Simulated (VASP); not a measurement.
# Ag(110), as cut: electronic structure

Wanted: what it costs to take an electron out of Ag(110), held as cut.

Main program and level: VASP 6.6.1; PBE; plane waves and PAW (Ag).

## (1) Starting point

The cell holds 7 atoms: 7 Ag. Cell: a = 4.090 Å, b = 2.892 Å, c = 26.676 Å, α = 90.0°, β = 90.0°, γ = 90.0°. Vacuum lies along c.

## (2) Potential and states of the slab

A static run writes the electrostatic potential without exchange and correlation (LVHAR), which is flat in the vacuum and gives the level to count from. The dipole correction cancels the field that unlike faces would set up across the vacuum.

Input file INCAR:

```
SYSTEM = Ag
PREC = Normal
ENCUT = 300
EDIFF = 1E-06
NELM = 120
ISMEAR = -1
SIGMA = 0.1
LREAL = .FALSE.
ALGO = Fast
GGA = PE
NBANDS = 58
LORBIT = 11
LWAVE = .FALSE.
LCHARG = .TRUE.
IDIPOL = 3
LDIPOL = .TRUE.
DIPOL = 0.5 0.5 0.5
LVHAR = .TRUE.
LVACPOTAV = .TRUE.
LELF = .TRUE.
NEDOS = 1500
```

Input file POSCAR:

```
Ag
1.0
    4.0900000000      0.0000000000      0.0000000000
    0.0000000000      2.8920667351      0.0000000000
    0.0000000000      0.0000000000     26.6762002052
Ag
7
Direct
    0.0000000000      0.0000000000      0.3373793843
    0.5000000000      0.5000000000      0.3915862562
    0.0000000000      0.0000000000      0.4457931281
    0.5000000000      0.5000000000      0.5000000000
    0.0000000000      0.0000000000      0.5542068719
    0.5000000000      0.5000000000      0.6084137438
    0.0000000000      0.0000000000      0.6626206157
```

Input file KPOINTS:

```
Automatic mesh
0
Gamma
12 18 1
0 0 0
```

Input file KPOINTS_OPT:

```
Line mode
14
Line-mode
Reciprocal
  0.00000000   0.00000000   0.00000000 GAMMA
 -0.50000000   0.00000000   0.00000000 X

 -0.50000000   0.00000000   0.00000000 X
 -0.50000000  -0.50000000   0.00000000 S

 -0.50000000  -0.50000000   0.00000000 S
  0.00000000  -0.50000000   0.00000000 Y

  0.00000000  -0.50000000   0.00000000 Y
  0.00000000   0.00000000   0.00000000 GAMMA

  0.00000000   0.00000000   0.00000000 GAMMA
 -0.50000000  -0.50000000   0.00000000 S
```

Potentials, in the order of the species: Ag (PBE family, release 64).

On the command line:

```console
> mpirun -np 2 vasp_std
```

Output:

```text
[banner, memory and clock lines left out]
running    2 mpi-ranks, on    1 nodes
 distrk:  each k-point on    2 cores,    1 groups
 distr:  one band on    1 cores,    2 groups

 POSCAR found type information on POSCAR Ag
 POSCAR found :  1 types and       7 ions
 LDA part: xc-table for (Slater+PW92), standard interpolation
 POSCAR, INCAR and KPOINTS ok, starting setup
 FFT: planning ... GRIDC
 FFT: planning ... GRID_SOFT
 FFT: planning ... GRID
 WAVECAR not read
 entering main loop
       N       E                     dE             d eps       ncg     rms          rms(c)
DAV:   1     0.343794630623E+03    0.34379E+03   -0.26514E+04  8632   0.740E+02
DAV:   2    -0.103645720337E+02   -0.35416E+03   -0.33667E+03  8908   0.209E+02
DAV:   3    -0.192156000299E+02   -0.88510E+01   -0.87695E+01  9314   0.348E+01
DAV:   4    -0.192939959016E+02   -0.78396E-01   -0.78379E-01  9786   0.332E+00
DAV:   5    -0.192954481250E+02   -0.14522E-02   -0.14522E-02  9426   0.423E-01    0.121E+01
RMM:   6    -0.178496718570E+02    0.14458E+01   -0.41800E+00  8192   0.909E+00    0.797E+00
RMM:   7    -0.177930836364E+02    0.56588E-01   -0.21109E-01  8994   0.171E+00    0.416E+00
RMM:   8    -0.177810210757E+02    0.12063E-01   -0.20886E-02  9025   0.600E-01    0.308E-01
RMM:   9    -0.177794791367E+02    0.15419E-02   -0.38293E-03  9304   0.253E-01    0.992E-02
RMM:  10    -0.177792800635E+02    0.19907E-03   -0.40202E-04  9422   0.801E-02    0.642E-02
RMM:  11    -0.177791359641E+02    0.14410E-03   -0.16825E-04  9710   0.489E-02    0.241E-02
RMM:  12    -0.177791216292E+02    0.14335E-04   -0.49770E-05  9842   0.266E-02    0.133E-02
RMM:  13    -0.177792343622E+02   -0.11273E-03   -0.24248E-05 10068   0.170E-02    0.108E-02
RMM:  14    -0.177793593267E+02   -0.12496E-03   -0.12615E-05  9705   0.991E-03    0.592E-03
RMM:  15    -0.177794777477E+02   -0.11842E-03   -0.44699E-06  8123   0.696E-03    0.284E-03
RMM:  16    -0.177795187712E+02   -0.41024E-04   -0.15871E-06  7733   0.381E-03    0.201E-03
RMM:  17    -0.177795547705E+02   -0.35999E-04   -0.13591E-06  7741   0.324E-03    0.961E-04
RMM:  18    -0.177795597467E+02   -0.49762E-05   -0.16562E-07  6577   0.123E-03    0.601E-04
RMM:  19    -0.177795622697E+02   -0.25230E-05   -0.81244E-08  5025   0.801E-04    0.281E-04
RMM:  20    -0.177795642516E+02   -0.19819E-05   -0.53096E-08  5186   0.851E-04    0.208E-04
RMM:  21    -0.177795667924E+02   -0.25408E-05   -0.26955E-08  4870   0.750E-04    0.153E-04
RMM:  22    -0.177795676073E+02   -0.81485E-06   -0.60874E-09  4187   0.589E-04
|                                                                             |
|           W    W    AA    RRRRR   N    N  II  N    N   GGGG   !!!           |
|           W    W   A  A   R    R  NN   N  II  NN   N  G    G  !!!           |
|           W    W  A    A  R    R  N N  N  II  N N  N  G       !!!           |
|           W WW W  AAAAAA  RRRRR   N  N N  II  N  N N  G  GGG   !            |
|           WW  WW  A    A  R   R   N   NN  II  N   NN  G    G                |
|           W    W  A    A  R    R  N    N  II  N    N   GGGG   !!!           |
|                                                                             |
|     Did not find any points to average over, which means that no vacuum     |
|     field-free region was found. Please increase the size of  your cell     |
|     in the dimension of the dipole correction to obtain accurate            |
|     workfunction values.                                                    |
|                                                                             |

   1 F= -.17779568E+02 E0= -.17746287E+02  d E =-.665607E-01
 Start KPOINTS_OPT (optional k-point list driver)
k-point batch [1-70\70]
       N       E                     dE             ncg
DAV:   1     0.535869639927E+04   -0.91213E+05     8850
DAV:   2    -0.183362937740E+05   -0.23695E+05     8976
DAV:   3    -0.188946884027E+05   -0.55839E+03     9354
DAV:   4    -0.188997050027E+05   -0.50166E+01    10322
DAV:   5    -0.188997732381E+05   -0.68235E-01     9368
DAV:   6    -0.188997760116E+05   -0.27735E-02    10734
DAV:   7    -0.188997760899E+05   -0.78266E-04     8142
DAV:   8    -0.188997760933E+05   -0.34427E-05     6062
DAV:   9    -0.188997760939E+05   -0.58165E-06     5216
```

The job ended after 3.2 min (2 MPI ranks of AMD EPYC 9R45, shared host; peak memory 0.83 GiB).

Lines that name or quote the potential files are left out of all logs, and their timing lines are given in words.

OUTCAR, selected parts (step 2):

```text
ion  position               nearest neighbor table
   1  0.000  0.000  0.337-   3 2.89   2 2.89   2 2.89   2 2.89   2 2.89
   2  0.500  0.500  0.392-   4 2.89   3 2.89   1 2.89   1 2.89   3 2.89   1 2.89   3 2.89   1 2.89
                             3 2.89
   3  0.000  0.000  0.446-   1 2.89   5 2.89   4 2.89   2 2.89   2 2.89   4 2.89   2 2.89   4 2.89
                             2 2.89   4 2.89
   4  0.500  0.500  0.500-   2 2.89   6 2.89   5 2.89   3 2.89   3 2.89   5 2.89   3 2.89   5 2.89
                             3 2.89   5 2.89
   5  0.000  0.000  0.554-   3 2.89   7 2.89   6 2.89   4 2.89   4 2.89   6 2.89   4 2.89   6 2.89
                             4 2.89   6 2.89
   6  0.500  0.500  0.608-   4 2.89   5 2.89   7 2.89   5 2.89   7 2.89   5 2.89   7 2.89   5 2.89
                             7 2.89
   7  0.000  0.000  0.663-   5 2.89   6 2.89   6 2.89   6 2.89   6 2.89

  LATTYP: Found a simple orthorhombic cell.
 ALAT       =     2.8920667351
 B/A-ratio  =     1.4142135624
 C/A-ratio  =     9.2239227683

 Subroutine GETGRP returns: Found  8 space group operations
 (whereof  8 operations were pure point group operations)

The static configuration has the point symmetry D_2h.

 Found     70 irreducible k-points:

   k-points           NKPTS =     70   k-points in BZ     NKDIM =     70   number of bands    NBANDS=     58

   dimension x,y,z NGX =    18 NGY =   12 NGZ =  120
   dimension x,y,z NGXF=    36 NGYF=   24 NGZF=  240

   ENCUT  =  300.0 eV  22.05 Ry    4.70 a.u.   5.78  4.08 37.67*2*pi/ulx,y,z

   NELECT =      77.0000    total number of electrons

 k-points in reciprocal lattice and weights: Automatic mesh
   0.00000000  0.00000000  0.00000000       0.005
   0.08333333  0.00000000  0.00000000       0.009
   0.16666667  0.00000000  0.00000000       0.009
   0.25000000  0.00000000  0.00000000       0.009
   0.33333333  0.00000000  0.00000000       0.009
   0.41666667  0.00000000  0.00000000       0.009
   0.50000000  0.00000000  0.00000000       0.005
   0.00000000  0.05555556  0.00000000       0.009
   0.08333333  0.05555556  0.00000000       0.019
[...]
0.41666667  0.50000000  0.00000000       0.009
   0.50000000  0.50000000  0.00000000       0.005

 dipolmoment           0.000000      0.000000     -0.000000 electrons x Angstroem

 average (electrostatic) potential at core
       1 -78.1653       2 -78.5070       3 -78.5443       4 -78.5894       5 -78.5443
       6 -78.5070       7 -78.1653

 E-fermi :   0.6438

 k-point     1 :       0.0000    0.0000    0.0000
  band No.  band energies     occupation
    ...
     35      -2.3635      2.00000
     36      -2.2686      2.00000
     37      -2.1554      2.00000
     38      -2.1503      2.00000
     39      -0.7346      2.00000
     40       1.0616      0.03018
     41       2.8847      0.00000
     42       2.9595      0.00000
     43       4.3796      0.00000
     44       4.5129      0.00000
    ...

 k-point     2 :       0.0833    0.0000    0.0000
  band No.  band energies     occupation
    ...
     35      -2.4021      2.00000
     36      -2.2575      2.00000
     37      -2.1826      2.00000
     38      -2.1574      2.00000
     39      -0.7048      2.00000
     40       1.1060      0.01946
     41       2.3843      0.00000
     42       3.0007      0.00000
     43       3.8991      0.00000
     44       4.4369      0.00000
    ...

 k-point     3 :       0.1667    0.0000    0.0000
  band No.  band energies     occupation
    ...
     35      -2.3978      2.00000
     36      -2.2540      2.00000
     37      -2.2463      2.00000
     38      -2.1760      2.00000
     39      -0.6094      1.99999
     40       1.1838      0.00899
     41       1.3812      0.00125
     42       2.7188      0.00000
     43       3.1003      0.00000
     44       4.2473      0.00000
    ...

  Total        0.7457963      1.0532832      1.2390628      0.0000000      0.0000000      0.0000000
  in kB        3.7868250      5.3481078      6.2914149      0.0000000      0.0000000      0.0000000
  external PRESSURE =       5.1421159 kB  Pullay stress =       0.0000000 kB

  energy-cutoff  :      300.00
  volume of cell :      315.54
      direct lattice vectors                 reciprocal lattice vectors
     4.090000000  0.000000000  0.000000000     0.244498778  0.000000000  0.000000000
     0.000000000  2.892066735  0.000000000     0.000000000  0.345773487  0.000000000
     0.000000000  0.000000000 26.676200205     0.000000000  0.000000000  0.037486598

 POSITION                                       TOTAL-FORCE (eV/Angst)
 -----------------------------------------------------------------------------------
      0.00000      0.00000      9.00000         0.000000     -0.000000      0.056418
      2.04500      1.44603     10.44603         0.000000      0.000000     -0.323422
      0.00000      0.00000     11.89207         0.000000     -0.000000     -0.028184
      2.04500      1.44603     13.33810         0.000000      0.000000     -0.000000
      0.00000      0.00000     14.78413        -0.000000      0.000000      0.028184
      2.04500      1.44603     16.23017         0.000000      0.000000      0.323422
      0.00000      0.00000     17.67620         0.000000      0.000000     -0.056418
 -----------------------------------------------------------------------------------
    total drift:                                0.000000      0.000000     -0.000000

  FREE ENERGIE OF THE ION-ELECTRON SYSTEM (eV)
  ---------------------------------------------------
  free  energy   TOTEN  =       -17.7795676073 eV

  energy  without entropy=      -17.7130068820  energy(sigma->0) =      -17.74628724

 vacuum level on the upper side and lower side of the slab         4.768         4.768

 total charge
# of ion       s       p       d       tot
------------------------------------------
    1        0.421   0.166   9.195   9.782
    2        0.417   0.275   9.147   9.839
    3        0.419   0.292   9.153   9.864
    4        0.416   0.301   9.144   9.861
    5        0.419   0.292   9.153   9.864
    6        0.417   0.275   9.147   9.839
    7        0.421   0.166   9.195   9.782
--------------------------------------------------
tot          2.929   1.768  64.135  68.832

[... 3 further parts left out ...]
```

This run has no spin polarisation. Its electron count is odd, so without a moment it is a metal by construction.

Numbers from this step:

```
electronic cycles                          : 22
electrons                                  : 77
free energy (TOTEN)                        : -17.78 eV
energy at zero smearing                    : -17.75 eV
Fermi energy                               : 0.6438 eV
metallic                                   : yes
DOS at the Fermi level                     : 2.055 states/eV/cell
dipole moment                              : 0, 0, 0 e·Å
vacuum levels                              : 4.768, 4.768 eV
work functions of the upper and lower face : 4.124, 4.124 eV
```

Electronic bands along the path, in eV, zero at the Fermi level; # counts the bands kept:

| point | #36 | #37 | #38 | #39 | #40 | #41 | #42 | #43 |
| --- | --- | --- | --- | --- | --- | --- | --- | --- |
| Γ | -2.91 | -2.80 | -2.79 | -1.38 | 0.42 | 2.24 | 2.32 | 3.74 |
| 0.46 of the way | -2.96 | -2.90 | -2.83 | -1.13 | -0.23 | 0.77 | 1.13 | 2.49 |
| X | -2.97 | -2.94 | -2.59 | -2.15 | -1.52 | -0.71 | 0.09 | 1.05 |
| 0.46 of the way | -2.03 | -1.88 | -1.16 | -0.80 | 0.05 | 0.78 | 1.96 | 2.14 |
| S | 0.22 | 0.29 | 1.71 | 1.93 | 3.52 | 3.65 | 3.67 | 3.92 |
| 0.54 of the way | -0.18 | -0.16 | 0.77 | 0.77 | 1.94 | 2.05 | 2.87 | 4.52 |
| Y | -0.37 | -0.37 | 0.20 | 0.26 | 0.99 | 1.30 | 1.81 | 4.12 |
| 0.54 of the way | -2.84 | -2.83 | -2.47 | -0.60 | 1.40 | 3.33 | 4.35 | 4.68 |
| Γ | -2.91 | -2.80 | -2.79 | -1.38 | 0.42 | 2.24 | 2.32 | 3.74 |
| 0.46 of the way | -2.98 | -2.86 | -1.75 | 0.02 | 1.39 | 1.98 | 2.44 | 3.75 |
| S | 0.22 | 0.29 | 1.71 | 1.93 | 3.52 | 3.65 | 3.67 | 3.92 |

The density of states has structure finer than the step of the table below, so its rows give means over 0.5 eV, whole bins alone (the curve runs from -8.40 to 7.93 eV). Peaks (eV: height): total -3.15: 25.8; Ag s -5.98: 1.17, -1.21: 0.409, 4.71: 0.639, 7.26: 0.632; Ag p -4.37: 0.462, 2.22: 0.763, 6.32: 0.703, 7.13: 0.707; Ag d -3.15: 24.5.

Means over bins of 0.067 eV. Density of states against energy, zero at the Fermi level; means over each step; values in states/eV/cell:

| energy (eV) | total | Ag s | Ag p | Ag d |
| --- | --- | --- | --- | --- |
| -8.0 | 0.00342 | 0.00181 | 1.3e-5 | 0 |
| -7.5 | 0.165 | 0.0879 | 0.00336 | 0.00141 |
| -7.0 | 0.501 | 0.248 | 0.0170 | 0.0244 |
| -6.5 | 2.30 | 0.510 | 0.0620 | 1.13 |
| -6.0 | 12.9 | 1.08 | 0.237 | 9.43 |
| -5.5 | 16.8 | 0.722 | 0.348 | 13.3 |
| -5.0 | 19.7 | 0.399 | 0.367 | 16.8 |
| -4.5 | 23.7 | 0.377 | 0.440 | 20.8 |
| -4.0 | 22.8 | 0.270 | 0.362 | 20.5 |
| -3.5 | 23.8 | 0.184 | 0.222 | 22.2 |
| -3.0 | 20.6 | 0.203 | 0.137 | 19.4 |
| -2.5 | 3.52 | 0.292 | 0.138 | 2.65 |
| -2.0 | 1.45 | 0.270 | 0.163 | 0.628 |
| -1.5 | 1.64 | 0.329 | 0.225 | 0.574 |
| -1.0 | 1.85 | 0.375 | 0.283 | 0.542 |
| -0.5 | 1.81 | 0.356 | 0.332 | 0.460 |
| 0.0 | 1.99 | 0.340 | 0.444 | 0.421 |
| 0.5 | 2.04 | 0.332 | 0.463 | 0.384 |
| 1.0 | 2.38 | 0.360 | 0.571 | 0.421 |
| 1.5 | 2.36 | 0.352 | 0.581 | 0.359 |
| 2.0 | 2.49 | 0.306 | 0.690 | 0.363 |
| 2.5 | 2.53 | 0.278 | 0.683 | 0.339 |
| 3.0 | 2.02 | 0.199 | 0.579 | 0.285 |
| 3.5 | 1.93 | 0.206 | 0.532 | 0.281 |
| 4.0 | 2.39 | 0.355 | 0.480 | 0.336 |
| 4.5 | 3.81 | 0.589 | 0.508 | 0.415 |
| 5.0 | 4.22 | 0.603 | 0.578 | 0.440 |
| 5.5 | 4.05 | 0.512 | 0.565 | 0.410 |
| 6.0 | 4.39 | 0.472 | 0.624 | 0.399 |
| 6.5 | 4.65 | 0.489 | 0.631 | 0.390 |
| 7.0 | 5.09 | 0.550 | 0.630 | 0.441 |
| 7.5 | 5.07 | 0.590 | 0.596 | 0.434 |

The planar average of the electrostatic potential oscillates, so the rows of the table below give means over windows of 1.45 Å about each position, cut where the curve ends. Its maxima inside the range that stand out by 2 % of the span (Å: eV): 9.7: -6.38, 11.1: -6.58, 12.6: -6.58, 14.1: -6.58, 15.6: -6.58, 17.0: -6.38. Its minima: 9.0: -9.76, 10.4: -10.3, 11.9: -10.3, 13.3: -10.3, 14.8: -10.3, 16.2: -10.3, 17.7: -9.76.

Zero at the Fermi level. Table of planar average of the electrostatic potential by height; means over each step:

height (Å), planar average of the electrostatic potential (eV) and a bar from the least value:
```
     0.72        4.1 ##############################
     2.17        4.1 ##############################
     3.62        4.1 ##############################
     5.07        4.1 ##############################
     6.52        4.0 ##############################
     7.97        0.4 #####################
     9.42       -8.1 #
    10.87       -8.4 
    12.32       -8.4 
    13.77       -8.4 
    15.22       -8.4 
    16.67       -8.3 
    18.12       -4.6 #########
    19.57        3.8 #############################
    21.02        4.1 ##############################
    22.47        4.1 ##############################
    23.92        4.1 ##############################
    25.37        4.1 ##############################
```

Density of states in the PAW spheres, an atom over height of the layer and energy from the Fermi level.

Ten even steps from '_' (0.00 states/eV) to '@' (4.39 states/eV), each cell a mean:
```
______________
______________
______________
______________
______________
______________
______________
______________
--::::::::::--
%%##******##%%
@@**********@@
@@++**++**++@@
%%**********%%
**##**##**##**
==**++++++**==
::++++==++++::
..==******==..
__..::--::..__
______________
______________
______________
______________
```
Columns: height of the layer (Å) from 9 to 17.7; rows upwards: energy from the Fermi level (eV) from -7.9 to 0.5.

Force by atom:

| atom | x (eV/Å) | y (eV/Å) | z (eV/Å) | size |
| --- | --- | --- | --- | --- |
| Ag1 | 0.000 | 0.000 | 0.056 | 0.056 |
| Ag2 | 0.000 | 0.000 | -0.323 | 0.323 |
| Ag3 | 0.000 | 0.000 | -0.028 | 0.028 |
| Ag4 | 0.000 | 0.000 | 0.000 | 0.000 |
| Ag5 | 0.000 | 0.000 | 0.028 | 0.028 |
| Ag6 | 0.000 | 0.000 | 0.323 | 0.323 |
| Ag7 | 0.000 | 0.000 | -0.056 | 0.056 |

Valence density in the ca plane at fractional y = 0.000, with atoms of Ag within 0.2 Å of it. It is the smooth field of the valence electrons, not physical close to the nuclei.

Ten steps, logarithmic in the rise over the least value, from '0' (0.0 e/Å³) to '9' (6.6 e/Å³), each cell a mean:
```
00125899853358998533589985335899852100000000
00013677642246776422467764224677631000000000
00012344332233443322334433223344321000000000
00001122222222222222222222222222110000000000
00000111222222222222222222222211100000000000
00000011222222112222221122222211000000000000
00000112222222222222222222222221100000000000
00001233322223333222233332222333210000000000
00013466532235665322356653223566421000000000
00024788743347887433478874335788742000000000
00125899853358998533589985335899852100000000
```
Columns run along c (16.0 Å, from fractional 0.25 to 0.85 of the cell), rows up along a (4.1 Å). Atoms in or near the plane, at fractional coordinates: Ag at (0.34, 0.00), Ag at (0.45, 0.00), Ag at (0.55, 0.00), Ag at (0.66, 0.00).

ELF in the ca plane at fractional y = 0.000, with atoms of Ag within 0.2 Å of it. It is the smooth field of the valence electrons, not physical close to the nuclei.

Values, 6 rows by 16 columns, each cell a mean:
```
0.09 0.21 0.09 0.22 0.19 0.10 0.21 0.19 0.12 0.20 0.19 0.14 0.16 0.11 0.00 0.00
0.08 0.16 0.22 0.20 0.19 0.21 0.20 0.20 0.21 0.19 0.21 0.21 0.11 0.10 0.02 0.00
0.12 0.08 0.16 0.19 0.18 0.17 0.18 0.18 0.17 0.18 0.18 0.13 0.06 0.15 0.00 0.00
0.11 0.10 0.16 0.19 0.18 0.17 0.19 0.18 0.17 0.19 0.18 0.14 0.08 0.07 0.00 0.00
0.09 0.19 0.23 0.20 0.20 0.23 0.20 0.21 0.22 0.19 0.22 0.23 0.13 0.06 0.00 0.00
0.11 0.20 0.03 0.21 0.17 0.04 0.21 0.16 0.06 0.20 0.15 0.09 0.17 0.13 0.00 0.00
```
Columns run along c (16.0 Å, from fractional 0.25 to 0.85 of the cell), rows up along a (4.1 Å). Atoms in or near the plane, at fractional coordinates: Ag at (0.34, 0.00), Ag at (0.45, 0.00), Ag at (0.55, 0.00), Ag at (0.66, 0.00).

Electrostatic potential energy in the ca plane at fractional y = 0.000, with atoms of Ag within 0.2 Å of it. With pseudopotentials it is smooth inside the atoms' cores, unlike the true potential.

Ten even steps from '0' (-62 eV) to '9' (5 eV), each cell a mean:
```
99997200279962002799620027996200279999999999
99998533589985335899853358998533589999999999
99999888899998888999988889999888899999999999
99999999999999999999999999999999999999999999
99999999999999999999999999999999999999999999
99999999999999999999999999999999999999999999
99999999999999999999999999999999999999999999
99999999999999999999999999999999999999999999
99999755799997557999975579999755799999999999
99997311379973113799731137997311389999999999
99996100169961001699610016996100169999999999
```
Columns run along c (16.0 Å, from fractional 0.25 to 0.85 of the cell; values clipped at the 3rd and 97th percentile), rows up along a (4.1 Å). Atoms in or near the plane, at fractional coordinates: Ag at (0.34, 0.00), Ag at (0.45, 0.00), Ag at (0.55, 0.00), Ag at (0.66, 0.00).

The map of layer states is cut here 0.5 eV above the Fermi level, so it leaves out the states above that.

The vacuum level lies 4.12 eV above the Fermi level at the upper face; both faces agree, as the slab has next to no dipole.

The program found no field-free point at its default tolerance, but its printed level agrees with the flat part of the planar average.

On this mesh the fine structure of the density of states is sampling noise, and high empty states may be cut by the number of bands.

[end of part 1 of 3]

[Lines on the potential files, build, host, timing and source positions are cut from VASP's logs without a mark.]

[Logs are printed without paths, hosts, clocks, repeated set-up lines and the standing remarks that a program may print on its own settings, such as how far it seeks lower states.]

[Hosts, paths, dates, database ids (printed as entryN), source tags and the programs' standing remarks are cut or masked in the printed files.]

[Runs that stopped without an error message from VASP are left out.]

[In band tables of VASP the shares of atoms and orbitals are scaled to a sum of 1 inside the atoms' spheres.]
